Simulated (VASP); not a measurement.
Consider the following.

```yaml
crystal:
  lattice:
    - [0.00000, 2.45300, 2.45300]
    - [2.45300, 0.00000, 2.45300]
    - [2.45300, 2.45300, 0.00000]
  atoms:
    - { symbol: Eu, position: [0.00000, 0.00000, 0.00000] }
    - { symbol: O, position: [0.50000, 0.50000, 0.50000] }
```

The numbers are results of optB88-vdW, VASP's PBE PAW potentials (set 64) (plane waves; VASP 6.6.1), not measurements. Numerical set-up: 520 eV cut-off, 9×9×9 Γ-centred mesh, Gaussian smearing of 0.050 eV, potentials Eu_2 O.

The 4f electrons are frozen in the core of the lanthanide potential, so 4f levels, which can set the real gap, and their magnetism are missing.

Q: Give the stress tensor in GPa (positive for a compressed cell).

A: 
```
3.91  0.00  0.00
0.00  3.91  0.00
0.00  0.00  3.91
```
The pressure is its mean diagonal, 3.91 GPa.

The compound is EuO in the rock salt structure. This cell is one point of a volume scan, at 0.97 of the reference volume.
